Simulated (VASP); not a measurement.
Method: LDA (Ceperley-Alder, Perdew-Zunger) with spin-orbit coupling, VASP's LDA PAW potentials (set 64) (plane waves; VASP 6.6.1).

A VASP calculation is set up with these files.

KPOINTS:
```
Automatic mesh
0
Gamma
7 7 7
0 0 0
```

POSCAR:
```
AlPt3
1
    3.8540010769     0.0000000000     0.0000000000
    0.0000000000     3.8540010769     0.0000000000
    0.0000000000     0.0000000000     3.8540010769
Al Pt
1 3
Direct
  0.0000000000   0.0000000000   0.0000000000
  0.0000000000   0.5000000000   0.5000000000
  0.5000000000   0.0000000000   0.5000000000
  0.5000000000   0.5000000000   0.0000000000
```

**INCAR**
```
ALGO = Normal   # blocked Davidson
PREC = Accurate
MAGMOM = 0 0 0 0 0 0 0 0 0 0 0 0
ISMEAR = 0   # Gaussian
LREAL = .FALSE.
LWAVE = .FALSE.
LSORBIT = .TRUE.
LASPH = .TRUE.   # aspherical one-centre terms
EDIFF = 1E-6   # SCF stop (eV)
SIGMA = 0.05   # width (eV)
SYSTEM = AlPt3
GGA_COMPAT = .FALSE.
LCHARG = .FALSE.
NELM = 100   # most electronic steps
LMAXMIX = 6
ENCUT = 400
```

**KPOINTS_OPT**
```
k-points along high-symmetry lines
8
Line-mode
Reciprocal
  0.000000   0.000000   0.000000 ! GAMMA
  0.000000   0.500000   0.000000 ! X

  0.000000   0.500000   0.000000 ! X
  0.500000   0.500000   0.000000 ! M

  0.500000   0.500000   0.000000 ! M
  0.000000   0.000000   0.000000 ! GAMMA

  0.000000   0.000000   0.000000 ! GAMMA
  0.500000   0.500000   0.500000 ! R

  0.500000   0.500000   0.500000 ! R
  0.000000   0.500000   0.000000 ! X

  0.500000   0.500000   0.500000 ! R
  0.500000   0.500000   0.000000 ! M
```

POTCAR, in this order: Al Pt (LDA.64 set). Program: vasp_ncl.

What VASP printed:

OSZICAR:
```
       N       E                     dE             d eps       ncg     rms          rms(c)
DAV:   1     0.159331193505E+03    0.15933E+03   -0.13829E+04  1600   0.125E+03
DAV:   2    -0.250877755138E+02   -0.18442E+03   -0.17404E+03  1800   0.288E+02
DAV:   3    -0.324028457665E+02   -0.73151E+01   -0.70577E+01  1944   0.523E+01
DAV:   4    -0.325090796433E+02   -0.10623E+00   -0.10616E+00  1752   0.657E+00
DAV:   5    -0.325109771726E+02   -0.18975E-02   -0.18973E-02  1912   0.810E-01    0.244E+01
DAV:   6    -0.308070625488E+02    0.17039E+01   -0.55480E+00  1752   0.184E+01    0.121E+01
DAV:   7    -0.306623066793E+02    0.14476E+00   -0.17441E-01  1712   0.271E+00    0.602E+00
DAV:   8    -0.306299843656E+02    0.32322E-01   -0.17057E-02  1840   0.755E-01    0.259E+00
DAV:   9    -0.306263405507E+02    0.36438E-02   -0.29227E-03  1792   0.276E-01    0.264E-01
DAV:  10    -0.306260949346E+02    0.24562E-03   -0.91253E-04  1728   0.183E-01    0.605E-02
DAV:  11    -0.306260918404E+02    0.30942E-05   -0.50382E-05  1800   0.576E-02    0.200E-02
DAV:  12    -0.306260914245E+02    0.41587E-06   -0.99439E-07  1152   0.867E-03
   1 F= -.30626091E+02 E0= -.30624726E+02  d E =-.273009E-02  mag=     0.0000     0.0000    -0.0000
       N       E                     dE             ncg
       N       E                     dE             ncg
       N       E                     dE             ncg
```

**OUTCAR**
```
------------------------ aborting loop because EDIFF is reached ----------------------------------------
  FORCE on cell =-STRESS in cart. coord.  units (eV):
  Direction    XX          YY          ZZ          XY          YZ          ZX
  --------------------------------------------------------------------------------------
  Total       -0.1181844     -0.1181844     -0.1181844      0.0000000      0.0000000      0.0000000
  in kB       -3.3077696     -3.3077696     -3.3077696      0.0000000      0.0000000      0.0000000
  external PRESSURE =      -3.3077696 kB  Pullay stress =       0.0000000 kB
  volume of cell :       57.24
      direct lattice vectors                 reciprocal lattice vectors
     3.854001077  0.000000000  0.000000000     0.259470607  0.000000000  0.000000000
     0.000000000  3.854001077  0.000000000     0.000000000  0.259470607  0.000000000
     0.000000000  0.000000000  3.854001077     0.000000000  0.000000000  0.259470607
  FREE ENERGIE OF THE ION-ELECTRON SYSTEM (eV)
  ---------------------------------------------------
  free  energy   TOTEN  =       -30.6260914245 eV

  energy  without entropy=      -30.6233613348  energy(sigma->0) =      -30.62472638

 Ion:    1  E_soc:     -0.0005321

 Ion:    2  E_soc:     -0.7125562

 Ion:    3  E_soc:     -0.7125562

 Ion:    4  E_soc:     -0.7125562
```
(Selected blocks of OUTCAR.)

The structure comes from a computed database's AlPt3 entry (Pm-3m); how it stands against other phases isn't given here. It was relaxed first.
